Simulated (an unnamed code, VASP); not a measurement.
# V2CO2: VASP beside the unnamed code

Wanted: the spread between two codes on one cell, functional and k mesh. Of the first pair: The structure shown is the end of the unnamed-code relaxation below.

Main program and level: unnamed code; plane waves, with VASP 6.6.1 beside it; PBEsol.

**1. Set-up**

The cell holds 5 atoms: 1 C, 2 V and 2 O. Its edges and angles: a = 2.864 Å, b = 2.864 Å, c = 32.600 Å, α = 90.0°, β = 90.0°, γ = 120.0°. Vacuum lies along c.

**2. The unnamed code: relaxation, PBEsol**

The unnamed code runs on its default PAW (the set named soft_2) files.

This run makes the geometry at which the two programs are then compared.

Contents of input.yaml:

```yaml
crystal:
  lattice:
    - [2.8640817438, 0.0, 0.0]
    - [-1.4320408719, 2.4803675487, 0.0]
    - [0.0, 0.0, 32.6]
  atoms:
    - { symbol: C, position: [0.0, 0.0, 0.3067484663] }
    - { symbol: V, position: [0.3333333333, 0.6666666667, 0.3428919003] }
    - { symbol: V, position: [0.6666666667, 0.3333333333, 0.2706050322] }
    - { symbol: O, position: [0.6666666667, 0.3333333333, 0.3739189657] }
    - { symbol: O, position: [0.3333333333, 0.6666666667, 0.2395779669] }
  periodic: [true, true, false]
kpoints:
  mp_grid: { grid: [15, 15, 1] }
hamiltonian:
  xc: pbesol
scf:
  occupations: { method: gaussian, width: 0.1 }
output:
  forces: true
  stress: true
  eigenvalues: true
  write_density: true
  write_potential: true
  elf: true
  volumetric_format: npy
relax:
  adjacent_minimum: "off"
  f_tol: 0.005
  max_steps: 80
  cell: { stress_2d_tol: 0.02 }
```

Launch:

```
> dft run input.yaml --threads 8 --pin off --max-ram 14336MiB --backend cpu --events-out ev --progress --plain --runs-dir out
```

Numbers of over 12 decimals in the logs are rounded to 6 here.

Log:

```text
Engine: dft, aarch64-unknown-linux-gnu
Pseudopotentials: kind: paw
Pseudopotential: C, paw, valence charge 4, recommended cutoff 420 eV (normal), C.paw
Pseudopotential: V, paw, valence charge 13, recommended cutoff 420 eV (normal), V.paw
Pseudopotential: O, paw, valence charge 6, recommended cutoff 420 eV (normal), O.paw
Functional definition: PBEsol
  exchange = pbesol_x
  correlation = pbesol_c
Crystal: 5 atoms, lattice volume = 231.590 Å³
Basis set: ecut = 420 eV, 4513 PW (Γ), exchange–correlation on 40×40×450 points (8 copies of the dense FFT grid, shifted against one another)
Bands: 26, of which v1, the nominal top of the filled ones, is band 21 counted from 1 (20 counted from 0)
Symmetry: 12 space group operations
Space group: P-3m1 (ITA 164), of the structure as read, at distance tolerance 6.1e-5 Å
k-points: 27 of 225
Non-local potential: C, projectors of the file, l = 0: 2, l = 1: 2, l = 2: 1
Non-local potential: V, projectors of the file, l = 0: 3, l = 1: 2, l = 2: 3, l = 3: 1
Non-local potential: O, projectors of the file, l = 0: 2, l = 1: 2, l = 2: 1
PAW form: soft (Blöchl's): semilocal exchange-correlation on the pseudo side does not see the compensation charge
PAW frozen core: C, regenerated for the run's functional, and the local potential with it (the file was generated under x = pbe(κ = 0.804, μ = 0.219515), c = pbe(β = 0.066725))
PAW frozen core: V, regenerated for the run's functional, and the local potential with it (the file was generated under x = pbe(κ = 0.804, μ = 0.219515), c = pbe(β = 0.066725))
PAW frozen core: O, regenerated for the run's functional, and the local potential with it (the file was generated under x = pbe(κ = 0.804, μ = 0.219515), c = pbe(β = 0.066725))
PAW one-centre angular grid: C, 110 points (default); XC on 64 Gauss nodes
PAW one-centre angular grid: V, 590 points (default); XC on 64 Gauss nodes
PAW one-centre angular grid: O, 110 points (default); XC on 64 Gauss nodes
Initial density: superposition of atomic densities (neutral atoms: chi_scale 0, normalization atom), corrected by the library's trained network
Initial wavefunctions: pseudopotential atomic-orbital guess
Functional: x = pbesol(κ = 0.804, μ = 0.123457), c = pbesol(β = 0.046)
SCF iter   1: F=—  HF=-7141.525332 eV  |F-HF|=—  |Δ(HF+E_count)|=         —  Δρ=6.22e-3  dr2=6.27e-2  ethr=1.77e-3  ⟨swp⟩=10.3  Hψ=4677  notcnv=0
preconditioner: auto → LDOS  [metal: Δε(μ)=0.079 eV  Ē_g=8.094 eV  σ=0.100 eV  W_gap=0.42  n_scr=20 (ndim 8)  ℏωp=12.4 eV  f_vac=0.782  D(μ)=1.44/eV (n_scr^D=10)  β→1.0]
SCF iter   2: F=—  HF=-7141.519810 eV  |F-HF|=—  |Δ(HF+E_count)|=   5.52e-3  Δρ=4.87e-3  dr2=3.73e-2  ethr=1.49e-4  ⟨swp⟩=3.9  Hψ=2329  notcnv=0  defer=12
SCF iter   3: F=—  HF=-7141.509316 eV  |F-HF|=—  |Δ(HF+E_count)|=   1.05e-2  Δρ=5.27e-4  dr2=7.07e-4  ethr=8.88e-5  ⟨swp⟩=3.0  Hψ=1368  notcnv=0  defer=12
SCF iter   4: F=—  HF=-7141.509400 eV  |F-HF|=—  |Δ(HF+E_count)|=   8.35e-5  Δρ=1.76e-4  dr2=6.82e-5  ethr=1.68e-6  ⟨swp⟩=3.5  Hψ=1697  notcnv=0  defer=12
SCF iter   5: F=—  HF=-7141.509373 eV  |F-HF|=—  |Δ(HF+E_count)|=   2.67e-5  Δρ=4.64e-5  dr2=3.02e-6  ethr=1.62e-7  ⟨swp⟩=4.1  Hψ=1688  notcnv=0  defer=12
SCF iter   6: F=—  HF=-7141.509375 eV  |F-HF|=—  |Δ(HF+E_count)|=   1.92e-6  Δρ=1.43e-5  dr2=3.80e-7  ethr=7.20e-9  ⟨swp⟩=3.9  Hψ=1657  notcnv=0  defer=12
iter 7 did not close the SCF: its close was put off until two iterations running show no level that it waits for move by more than its bar (scf_convergence_deferred on its scf_iter line)
SCF iter   7: F=-7141.509375 eV  HF=-7141.509375 eV  |F-HF|=6.13e-9  |Δ(HF+E_count)|=   1.90e-7  Δρ=3.83e-6  dr2=4.09e-8  ethr=2.38e-10  ⟨swp⟩=22.0  Hψ=8147  notcnv=0
iter 8 did not close the SCF: its close was put off until two iterations running show no level that it waits for move by more than its bar (scf_convergence_deferred on its scf_iter line)
SCF iter   8: F=-7141.509375 eV  HF=-7141.509375 eV  |F-HF|=1.01e-10  |Δ(HF+E_count)|=   2.00e-8  Δρ=1.59e-6  dr2=5.30e-9  ethr=9.74e-11  ⟨swp⟩=11.6  Hψ=6218  notcnv=0
SCF iter   9: F=-7141.509375 eV  HF=-7141.509375 eV  |F-HF|=6.98e-10  |Δ(HF+E_count)|=   3.03e-9  Δρ=3.68e-7  dr2=2.60e-10  ethr=1.26e-11  ⟨swp⟩=10.3  Hψ=5726  notcnv=0
SCF 1 converged in 9 iterations: F = -7141.509375 eV  dr2 = 2.60e-10
  greatest PAW one-centre occupation: 1.000 electrons in one spin orbital (limit 2), on the V atom at site 2 (counted from 0), in its partial waves of l = 0
relax step   1: F+E_penalty+E_count = -7141.50937516 eV  Δ(F+E_penalty+E_count) = +0.000e0 eV  max|allowed force component| = 2.888e-3 eV/Å  Δτ_max = 0.0000 Å  P = +0.002 N/m  Ω = 231.590 Å³  fix = [c, alpha, beta]  reactions: c +0.000 N/m  (9 SCF iters, dr2 threshold 1.00e-7 eV, accepted)
Initial density: handed on by an earlier stage of this run
Initial wavefunctions: pseudopotential atomic-orbital guess (no wavefunctions were taken with the density)
iter 1 solved again at ethr=3.50e-8 eV; its pass at ethr=3.10e-3 eV (dr2=1.47e-5 eV) is discarded
SCF iter   1: F=—  HF=-7141.509403 eV  |F-HF|=—  |Δ(HF+E_count)|=         —  Δρ=7.81e-7  dr2=8.61e-10  ethr=3.50e-8  ⟨swp⟩=7.6  Hψ=8950  notcnv=0
eigensolver tolerance schedule: the retry pair's looser diagonalisation over-reported the residual by 17085.23 of it (diagonalisation noise at 0.24 of the residual, at the tolerance the schedule requests for it); recorded, not acted on — ethr = c·dr2/N_el stays at c = 1.0e-1
preconditioner: auto → LDOS  [metal: Δε(μ)=0.088 eV  Ē_g=8.112 eV  σ=0.100 eV  W_gap=0.47  n_scr=20 (ndim 8)  ℏωp=12.4 eV  f_vac=0.780  D(μ)=1.37/eV (n_scr^D=10)  β→1.0]
SCF iter   2: F=—  HF=-7141.509375 eV  |F-HF|=—  |Δ(HF+E_count)|=   2.77e-5  Δρ=1.12e-6  dr2=2.20e-9  ethr=2.05e-12  ⟨swp⟩=6.6  Hψ=2994  notcnv=0
SCF iter   3: F=—  HF=-7141.509375 eV  |F-HF|=—  |Δ(HF+E_count)|=  1.84e-10  Δρ=3.96e-7  dr2=1.73e-10  ethr=2.05e-12  ⟨swp⟩=3.6  Hψ=1572  notcnv=0
SCF iter   4: F=—  HF=-7141.509375 eV  |F-HF|=—  |Δ(HF+E_count)|=  8.19e-12  Δρ=2.29e-7  dr2=8.23e-11  ethr=1.00e-12  ⟨swp⟩=1.7  Hψ=917  notcnv=0
SCF iter   5: F=-7141.509375 eV  HF=-7141.509375 eV  |F-HF|=4.27e-11  |Δ(HF+E_count)|=  4.09e-11  Δρ=2.96e-8  dr2=1.94e-12  ethr=1.00e-12  ⟨swp⟩=12.8  Hψ=5858  notcnv=0
SCF 2 converged in 5 iterations: F = -7141.509375 eV  dr2 = 1.94e-12
relax step   2: F+E_penalty+E_count = -7141.50937516 eV  Δ(F+E_penalty+E_count) = -1.637e-10 eV  max|allowed force component| = 2.886e-3 eV/Å  Δτ_max = 0.0000 Å  P = +0.003 N/m  Ω = 231.590 Å³  fix = [c, alpha, beta]  reactions: c +0.000 N/m  stress off target by 2.50e-3 N/m on what of the cell is left free  SCF on the basis re-selected at this cell (its energy is not comparable with the rows above)  (5 SCF iters)
basis re-selected at this cell: Δ(F+E_penalty+E_count) = -1.637e-10 eV, ΔP = +0.000 N/m vs the last step (what re-selecting the basis moved, of the pressure what is left beyond the Pulay correction that the steps carried, after the strain that the cell walked since its last selection, with what the two solves' SCF thresholds leave and, on support functions, any second-order correction that the steps lacked; it is no  [...]
WARN: The output density's exchange-correlation potential varies sharply where the density is thin. Do not read a vacuum level from v_tot or v_xc, or from such a field of the output density. On a cell that repeats whose density bears no net charge and no dipole along the vacuum's axis use v_es (v_loc + v_h of the components); under efield.dipole_correction with no amplitude use v_es + v_field, which holds any externa [...]
SCF converged after 5 iterations
Free energy (F): -7141.509375 eV
Harris-Foulkes:  -7141.509375 eV  (|F-HF|=4.27e-11)
Internal energy: -7141.502508 eV  (E = F + TS)
E sigma→0 (E₀):  -7141.505942 eV
Entropy (-TS):   -0.006867 eV (-1.373 meV/atom)
Fermi energy:    -6.585226 eV
--- Per-component energies (eV) ---
  E_band       = -1187.493399
  E_kinetic    = 1113.823018
  E_local      = -145475.915033  (includes V_loc(G=0)·N_el)
  E_nonlocal   = 27.367940
  E_hartree    = 72095.441121
  E_xc         = -454.814766
  E_vxc        = -579.252517  (∫ρ·V_xc dr)
  E_paw        = -2567.354313  (= ΣΔE_a)
  E_vpaw       = -464.404396  (= ΣTr[D̂ρ^β])
  E_aug_tail   = 0.005332  (compensation charges beyond the density's cutoff)
  E_ewald      = 68119.553157
  E_core_change = 0.391035  (= ΣΔE_core)
  E_smearing   = -0.006867  (= −TS)
  E_closure    = 0.000000  (closes the sum)
  Σ components = -7141.509375   (vs F -7141.509375, Δ=0.00e0)
--- Forces (eV/Å), atoms counted from 1 ---
  atom   1  C      0.00000000     0.00000000     0.00000000
  atom   2  V     -0.00000000     0.00000000    -0.00288643
  atom   3  V     -0.00000000     0.00000000     0.00288643
  atom   4  O      0.00000000    -0.00000000     0.00207327
  atom   5  O      0.00000000     0.00000000    -0.00207327
  max |Σ_I F_I| component: 1.85e-17 eV/Å
--- 2D stress c σ (N/m, compression-positive) ---
        0.002504       0.000000       0.000000
        0.000000       0.002504       0.000000
        0.000000       0.000000       0.000000
  P = ½ c Tr σ = 0.0025 N/m
--- Band table (eV; the first three rows and the last of 27) ---
  k-point 0: bands = [... 17 lower, -8.1714, -7.4410, -7.4410, -7.3450, -7.3450, -6.2445, -6.2221, -6.2221, ... 1 higher]
  k-point 1: bands = [... 17 lower, -8.1890, -8.0648, -8.0140, -7.0189, -6.8208, -6.2617, -6.1652, -6.0076, ... 1 higher]
  k-point 2: bands = [... 17 lower, -9.1687, -8.5661, -8.0300, -7.0840, -6.5389, -6.0521, -5.8498, -5.6938, ... 1 higher]
  k-point 26: bands = [... 17 lower, -10.8518, -10.1723, -10.1723, -6.3372, -6.0829, -6.0829, -4.9310, -4.9310, ... 1 higher]
--- Relaxed structure (1 steps of the walk, 1 accepted, 1 SCFs on fresh bases) ---
  F+E_penalty+E_count = -7141.50937516 eV   max|allowed force component| = 2.886e-3 eV/Å   (the final SCF, on the basis selected at the relaxed cell)
  cell:  # Å, volume = 231.5896 Å³
    - [2.864082, 0.0, 0.0]
    - [-1.432041, 2.480368, 0.0]
    - [0.0, 0.0, 32.6]
  atoms:
    - { symbol: C, position: [0.0, 0.0, 0.306748] }
    - { symbol: V, position: [0.333333, 0.666667, 0.342892] }
    - { symbol: V, position: [0.666667, 0.333333, 0.27060503223] }
    - { symbol: O, position: [0.666667, 0.333333, 0.37391896568] }
    - { symbol: O, position: [0.333333, 0.666667, 0.23957796688] }
```

The job ended after 6 s (8 threads of Arm Neoverse V1, shared host).

**3. VASP: single point, PBEsol, relaxed cell, pair 1**

The same cell, functional, mesh and smearing now go to VASP, with its own data sets.

Lines of VASP's logs that name or quote its potential files are left out.

Contents of INCAR:

```
SYSTEM = V2CO2
PREC = Accurate
ENCUT = 520
EDIFF = 1E-06
NELM = 120
ISMEAR = 0
SIGMA = 0.1
LREAL = .FALSE.
ALGO = Normal
GGA = PS
NBANDS = 27
LASPH = .TRUE.
LORBIT = 11
LWAVE = .FALSE.
LCHARG = .FALSE.
ISIF = 2
LDIPOL = .TRUE.
IDIPOL = 3
DIPOL = 0.5 0.5 0.307
LVHAR = .TRUE.
GGA_COMPAT = .FALSE.
NELMDL = -8
KPAR = 2
```

Contents of POSCAR:

```
V2CO2
1.0
    2.8640817438      0.0000000000      0.0000000000
   -1.4320408719      2.4803675487      0.0000000000
    0.0000000000      0.0000000000     32.6000000000
C V O
1 2 2
Direct
    0.0000000000      0.0000000000      0.3067484663
    0.3333333333      0.6666666667      0.3428919003
    0.6666666667      0.3333333333      0.2706050322
    0.6666666667      0.3333333333      0.3739189657
    0.3333333333      0.6666666667      0.2395779669
```

Contents of KPOINTS:

```
Automatic mesh
0
Gamma
15 15 1
0 0 0
```

The projector-augmented-wave data sets are C, V_sv and O (PBE family, release 64).

Launch:

```
> mpirun -np 2 vasp_std
```

Log:

```text
[banner, memory and clock lines left out]
running    2 mpi-ranks, on    1 nodes
 distrk:  each k-point on    1 cores,    2 groups
 distr:  one band on    1 cores,    1 groups

 POSCAR found type information on POSCAR C V O
 POSCAR found :  3 types and       5 ions
|                                                                             |
|               ----> ADVICE to this user running VASP <----                  |
|                                                                             |
|     You enforced a specific xc type in the INCAR file but a different       |
|     [... a line on the potential file left out ...]
|     I HOPE YOU KNOW WHAT YOU ARE DOING!                                     |
|                                                                             |

 LDA part: xc-table for (Slater+PW92), standard interpolation
 POSCAR, INCAR and KPOINTS ok, starting setup
 FFT: planning ... GRIDC
 FFT: planning ... GRID_SOFT
 FFT: planning ... GRID
 WAVECAR not read
 entering main loop
       N       E                     dE             d eps       ncg     rms          rms(c)
DAV:   1     0.451450791784E+03    0.45145E+03   -0.23949E+04  1930   0.130E+03
DAV:   2    -0.945477827312E+01   -0.46091E+03   -0.45189E+03  1777   0.392E+02
DAV:   3    -0.598472536045E+02   -0.50392E+02   -0.49817E+02  1701   0.125E+02
DAV:   4    -0.614149150096E+02   -0.15677E+01   -0.15630E+01  1733   0.229E+01
DAV:   5    -0.614430272376E+02   -0.28112E-01   -0.28095E-01  1797   0.297E+00
DAV:   6    -0.614434896648E+02   -0.46243E-03   -0.46232E-03  1936   0.407E-01
DAV:   7    -0.614435019013E+02   -0.12236E-04   -0.12234E-04  1776   0.569E-02
DAV:   8    -0.614435023108E+02   -0.40955E-06   -0.40953E-06  1773   0.107E-02    0.512E+01
DAV:   9    -0.528557502352E+02    0.85878E+01   -0.16329E+02  1594   0.950E+01    0.278E+01
DAV:  10    -0.533874098494E+02   -0.53166E+00   -0.21208E+02  1853   0.977E+01    0.260E+01
DAV:  11    -0.481441560224E+02    0.52433E+01   -0.11808E+01  1683   0.311E+01    0.903E+00
DAV:  12    -0.469829925790E+02    0.11612E+01   -0.48586E+00  1810   0.169E+01    0.205E+00
DAV:  13    -0.469707063245E+02    0.12286E-01   -0.36310E-01  1587   0.445E+00    0.160E+00
DAV:  14    -0.469576362382E+02    0.13070E-01   -0.21898E-01  1611   0.373E+00    0.237E+00
[...]
DAV:  21    -0.469484342609E+02   -0.58411E-04   -0.11781E-04  1836   0.843E-02    0.310E-02
DAV:  22    -0.469485371386E+02   -0.10288E-03   -0.71292E-05  1504   0.600E-02    0.493E-03
DAV:  23    -0.469485878268E+02   -0.50688E-04   -0.17508E-05  1500   0.257E-02    0.132E-02
DAV:  24    -0.469486515616E+02   -0.63735E-04   -0.22423E-05  1579   0.400E-02    0.647E-03
DAV:  25    -0.469486690319E+02   -0.17470E-04   -0.25376E-06  1258   0.837E-03    0.467E-03
DAV:  26    -0.469486742444E+02   -0.52125E-05   -0.12674E-06   837   0.945E-03    0.774E-04
DAV:  27    -0.469486798874E+02   -0.56430E-05   -0.10823E-06   884   0.497E-03    0.279E-03
DAV:  28    -0.469486807231E+02   -0.83575E-06   -0.20034E-07   774   0.304E-03
   1 F= -.46948681E+02 E0= -.46945218E+02  d E =-.692587E-02
```

Parts of OUTCAR (step 3):

```text
ion  position               nearest neighbor table
   1  0.000  0.000  0.307-   2 2.03   2 2.03   2 2.03   3 2.03   3 2.03   3 2.03
   2  0.333  0.667  0.343-   4 1.94   4 1.94   4 1.94   1 2.03   1 2.03   1 2.03   3 2.88   3 2.88
                             3 2.88
   3  0.667  0.333  0.271-   5 1.94   5 1.94   5 1.94   1 2.03   1 2.03   1 2.03   2 2.88   2 2.88
                             2 2.88
   4  0.667  0.333  0.374-   2 1.94   2 1.94   2 1.94
   5  0.333  0.667  0.240-   3 1.94   3 1.94   3 1.94

  LATTYP: Found a hexagonal cell.
 ALAT       =     2.8640817438
 C/A-ratio  =    11.3823566910

 Subroutine GETGRP returns: Found 12 space group operations
 (whereof  6 operations were pure point group operations)

The static configuration has the point symmetry C_3v.
 The point group associated with its full space group is D_3d.

 Found     27 irreducible k-points:

   k-points           NKPTS =     27   k-points in BZ     NKDIM =     27   number of bands    NBANDS=     27

   dimension x,y,z NGX =    24 NGY =   24 NGZ =  250
   dimension x,y,z NGXF=    48 NGYF=   48 NGZF=  500

   ENCUT  =  520.0 eV  38.22 Ry    6.18 a.u.   5.33  5.33 60.61*2*pi/ulx,y,z

   NELECT =      42.0000    total number of electrons

 k-points in reciprocal lattice and weights: Automatic mesh
   0.00000000  0.00000000  0.00000000       0.004
   0.06666667 -0.00000000  0.00000000       0.027
   0.13333333 -0.00000000  0.00000000       0.027
   0.20000000 -0.00000000  0.00000000       0.027
   0.26666667 -0.00000000  0.00000000       0.027
   0.33333333 -0.00000000  0.00000000       0.027
   0.40000000  0.00000000  0.00000000       0.027
   0.46666667 -0.00000000  0.00000000       0.027
   0.06666667  0.06666667  0.00000000       0.027
[...]
0.33333333  0.26666667  0.00000000       0.053
   0.33333333  0.33333333  0.00000000       0.009

 dipolmoment           0.000000      0.000000      0.000000 electrons x Angstroem

 average (electrostatic) potential at core
       1 -58.5315       2 -85.1140       3 -85.1140       4 -79.4191       5 -79.4191

 E-fermi :  -3.6512

 k-point     1 :       0.0000    0.0000    0.0000
  band No.  band energies     occupation
    ...
     18      -5.2353      2.00000
     19      -4.5003      2.00000
     20      -4.5003      2.00000
     21      -4.4114      2.00000
     22      -4.4114      2.00000
     23      -3.3100      0.00000
     24      -3.2911      0.00000
     25      -3.2911      0.00000
     26      -1.6260      0.00000
     27      -1.3335      0.00000

 k-point     2 :       0.0667   -0.0000    0.0000
  band No.  band energies     occupation
    ...
     18      -5.2500      2.00000
     19      -5.1261      2.00000
     20      -5.0751      2.00000
     21      -4.0833      2.00000
     22      -3.8852      1.99906
     23      -3.3300      0.00001
     24      -3.2341      0.00000
     25      -3.0740      0.00000
     26      -1.6253      0.00000
     27      -1.3582      0.00000

 k-point     3 :       0.1333   -0.0000    0.0000
  band No.  band energies     occupation
    ...
     18      -6.2275      2.00000
     19      -5.6258      2.00000
     20      -5.0873      2.00000
     21      -4.1480      2.00000
     22      -3.6054      0.51662
     23      -3.1204      0.00000
     24      -2.9176      0.00000
     25      -2.7606      0.00000
     26      -1.6304      0.00000
     27      -1.3005      0.00000

  Total        0.2766591      0.2766591      0.1644818      0.0000000     -0.0000000      0.0000000
  in kB        1.9139758      1.9139758      1.1379137      0.0000000     -0.0000000      0.0000000
  external PRESSURE =       1.6552884 kB  Pullay stress =       0.0000000 kB

  energy-cutoff  :      520.00
  volume of cell :      231.59
      direct lattice vectors                 reciprocal lattice vectors
     2.864081744  0.000000000  0.000000000     0.349152046  0.201583028  0.000000000
    -1.432040872  2.480367549  0.000000000     0.000000000  0.403166055  0.000000000
     0.000000000  0.000000000 32.600000000     0.000000000  0.000000000  0.030674847

 POSITION                                       TOTAL-FORCE (eV/Angst)
 -----------------------------------------------------------------------------------
      0.00000      0.00000     10.00000         0.000000     -0.000000     -0.000000
     -0.00000      1.65358     11.17828         0.000000     -0.000000     -0.017998
      1.43204      0.82679      8.82172        -0.000000      0.000000      0.017998
      1.43204      0.82679     12.18976        -0.000000      0.000000      0.061209
     -0.00000      1.65358      7.81024        -0.000000     -0.000000     -0.061209
 -----------------------------------------------------------------------------------
    total drift:                                0.000000      0.000000     -0.000190

  FREE ENERGIE OF THE ION-ELECTRON SYSTEM (eV)
  ---------------------------------------------------
  free  energy   TOTEN  =       -46.9486807231 eV

  energy  without entropy=      -46.9417548487  energy(sigma->0) =      -46.94521779

 vacuum level on the upper side and lower side of the slab         2.968         2.968

 total charge
# of ion       s       p       d       tot
------------------------------------------
    1        0.903   1.586   0.000   2.489
    2        2.287   6.367   3.109  11.763
    3        2.287   6.367   3.109  11.763
    4        1.578   3.404   0.000   4.981
    5        1.578   3.404   0.000   4.981
--------------------------------------------------
tot          8.632  21.127   6.218  35.978

[... 3 further parts left out ...]
```

This run has no spin polarisation, so a moment on V, if there is one, isn't seen.

(Part 1 of 2 ends here.)

[Lines on the potential files, build, host, timing and source positions are cut from VASP's logs without a mark.]

[Logs are printed without paths, hosts, clocks, repeated set-up lines and the standing remarks that a program may print on its own settings, such as how far it seeks lower states.]

[Hosts, paths, dates, database ids (printed as entryN), source tags and the programs' standing remarks are cut or masked in the printed files.]

[VASP runs that did not converge can be left out without a line of their own.]
